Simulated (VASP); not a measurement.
Set up this calculation in VASP 6.6.1, as the native input.

```yaml
Task: single point
Functional: PBE
Potentials_or_basis: VASP PAW PBE potentials, release 64 (Ba_sv, Au, Sb)
Cutoff: 520 eV
k_mesh: 3 × 2 × 2
Occupations: gaussian, width 0.1 eV
Spin: no spin polarisation
Dipole_correction: no
Further_INCAR_settings: ALGO = Fast; EDIFF = 1e-06; NBANDS = 35
```

The structure of BaSbAu lies in POSCAR:

```
BaSbAu
1.0
    4.7497120000      0.0000000000      0.0000000000
    0.0807340000      9.3359470000      0.0000000000
    0.0000000000      0.0000000000     11.2095090000
Ba Au Sb
2 2 2
Direct
    0.4476160817      0.0077727519      0.3294280775
    0.4403740940      0.5281774843      0.2958877146
    0.9452545992      0.2371106006      0.1809136332
    0.3698619796      0.7562627551      0.0575996683
    0.9039005760      0.7484032418      0.2020034062
    0.4524946809      0.2531347918      0.0595859283
```

The cell was built by a generator and needn't be a form met in nature.

The input as run:

INCAR

```
PREC = Accurate
ENCUT = 520
EDIFF = 1E-6
ISMEAR = 0
SIGMA = 0.1
LREAL = False
LASPH = True
NELM = 100
ALGO = Fast
ISIF = 2
LWAVE = False
LCHARG = True
GGA = PE
LELF = True
LVHAR = True
NBANDS = 35
```

KPOINTS

```
Automatic mesh
0
Gamma
  3 2 2
```

Potentials or basis: VASP PAW PBE potentials, release 64 (Ba_sv, Au, Sb).

Launch:

```console
$ cat potpaw_PBE.64/Ba_sv/POTCAR potpaw_PBE.64/Au/POTCAR potpaw_PBE.64/Sb/POTCAR > POTCAR
$ mpirun -np 1 vasp_std > vasp.out
```

It gave:

```
Largest force          : 1.279 eV/Å
Band gap on the k mesh : 0.04 eV, indirect (least direct gap 0.09 eV)
```

Caveat: the k mesh is coarse (spacing up to 0.44 Å⁻¹), so the values aren't converged; spin-orbit coupling is left out, which moves the levels of the heavy elements.

It took 2.5 min on 1 thread of Intel(R) Xeon(R) 6975P-C (Granite Rapids), on a shared host, peak memory 0.56 GiB.
